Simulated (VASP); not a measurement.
The cell holds one InP (zinc blende) (110) slab, with vacuum along c, ions free to move until forces fall under 0.03 eV/Å, no reconstruction beyond this cell, dipole correction on. Ionisation potential and electron affinity count from the cell's own band edges, surface states included.

Here is the system:

```
CELL_PARAMETERS angstrom
      5.95816     0.00000     0.00000
      0.00000     4.21306     0.00000
      0.00000     0.00000    32.07752
ATOMIC_POSITIONS crystal
  In 0.94445 0.00000 0.71626
  In 0.51467 0.50000 0.66790
  In 0.01071 0.00000 0.59735
  In 0.51097 0.50000 0.53399
  In 0.01097 0.00000 0.46601
  In 0.51071 0.50000 0.40265
  In 0.01467 0.00000 0.33210
  In 0.44445 0.50000 0.28374
  P  0.26422 0.00000 0.66353
  P  0.73551 0.50000 0.73753
  P  0.26093 0.00000 0.53200
  P  0.75854 0.50000 0.59995
  P  0.25854 0.00000 0.40005
  P  0.76093 0.50000 0.46800
  P  0.23551 0.00000 0.26247
  P  0.76422 0.50000 0.33647
```

All values below come from PBE GGA, VASP's PBE PAW potentials (set 64) (plane waves; VASP). Run with 400 eV cut-off, 4×5×1 Γ-centred mesh, Gaussian smearing of 0.050 eV, potentials In_d P.

Slab and bulk use different k-meshes, so the surface energy is good to a few per cent at best. Unless said otherwise, spin-orbit coupling is left out, though it shifts the bands of the heavy elements here.

```
Item                           Value
------------------------  ----------
surface energy            0.59 J/m^2
ionisation potential         5.16 eV
electron affinity            4.29 eV
band gap (on the k-mesh)     0.87 eV
```

The cell is a thin slab with vacuum, built from InP (zinc blende): (110) face.
